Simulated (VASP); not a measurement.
VASP runs on TaS2 (space group R-3m) share one base input (PBEsol GGA, plane waves, VASP's PBE PAW potentials (set 64)) and change the settings named in each case.

KPOINTS:
```
K-points
0
G
 8 8 8
```

INCAR:
```
# general
SYSTEM   =  TaS2
PREC     =  Accurate
ENCUT    =  300
LREAL    =  F
LASPH    =  T

# electronic loop
EDIFF    =  1E-6
NELM     =  100
ALGO     =  Normal
LMAXMIX  =  6

# smearing
ISMEAR   =  0
SIGMA    =  0.1

# functional
GGA      =  PS

# ions
ISIF     =  2

# output
LWAVE    =  F
LCHARG   =  F
```

**POSCAR**
```
TaS2
1
    1.6917200000     0.9767150000     6.3514130000
   -1.6917200000     0.9767150000     6.3514130000
    0.0000000000    -1.9534300000     6.3514130000
Ta S
1 2
Direct
  0.0000000000   0.0000000000   0.0000000000
  0.7461270000   0.7461270000   0.7461270000
  0.2538730000   0.2538730000   0.2538730000
```

POTCAR, in this order: Ta_pv S (PBE.64 set). Program: vasp_std.

```json
[
 {"change": "base run", "E(σ→0) (eV/atom)": "-8.1658", "pressure (GPa)": "-2.91", "−TS (eV)": "-0.0120"},
 {"change": "GGA removed, POTCAR Ta_pv S (LDA.64 set)", "E(σ→0) (eV/atom)": "-8.4509", "pressure (GPa)": "-5.32", "−TS (eV)": "-0.0126"},
 {"change": "GGA_COMPAT = .FALSE., LNONCOLLINEAR = .TRUE., LSORBIT = .TRUE., MAGMOM = 0.0 0.0 0.0 0.0 0.0 0.0 0.0 0.0 0.0, program vasp_ncl", "E(σ→0) (eV/atom)": "-8.3900", "pressure (GPa)": "___", "−TS (eV)": "___"},
 {"change": "KPOINTS 5×5×5 Γ-centred mesh", "E(σ→0) (eV/atom)": "-8.1808", "pressure (GPa)": "-2.78", "−TS (eV)": "-0.0039"},
 {"change": "LDAU = .TRUE., LDAUJ = 0 0, LDAUL = 2 -1, LDAUTYPE = 2, LDAUU = 2.0 0", "E(σ→0) (eV/atom)": "-7.5842", "pressure (GPa)": "___", "−TS (eV)": "___"}
]
```

**Question.** Fill in the missing entries.

**Answer.** 
- LDAU = .TRUE., LDAUJ = 0 0, LDAUL = 2 -1, LDAUTYPE = 2, LDAUU = 2.0 0, pressure (GPa): -1.12
- LDAU = .TRUE., LDAUJ = 0 0, LDAUL = 2 -1, LDAUTYPE = 2, LDAUU = 2.0 0, −TS (eV): -0.0103
- GGA_COMPAT = .FALSE., LNONCOLLINEAR = .TRUE., LSORBIT = .TRUE., MAGMOM = 0.0 0.0 0.0 0.0 0.0 0.0 0.0 0.0 0.0, program vasp_ncl, pressure (GPa): -2.82
- GGA_COMPAT = .FALSE., LNONCOLLINEAR = .TRUE., LSORBIT = .TRUE., MAGMOM = 0.0 0.0 0.0 0.0 0.0 0.0 0.0 0.0 0.0, program vasp_ncl, −TS (eV): -0.0128

Energies of different potentials or functionals have different zeros.  Unless said otherwise, spin-orbit coupling is left out, though it shifts the bands of the heavy elements here. At 300 eV the pressure can carry a Pulay error. The k-mesh isn't shown to be converged: going from 5×5×5 to 8×8×8 moves −TS by more than spin-orbit coupling or the U does, and the pressure by more than spin-orbit coupling does, so these small shifts may come from the mesh.

Left out are runs that ran out of time, are held back, or changed the cell or the kind of run, fixed moments of cells without a moment, rows past the twelfth, gaps on odd meshes, pressures of charged cells and columns that move by less than the noise.

The structure comes from a computed database's TaS2 entry; how it stands against other phases isn't given here. The cell was not relaxed at this level. It is the undistorted one-formula cell, run without magnetic moments, and has no room for the charge-density waves that TaS2 forms at low temperature.
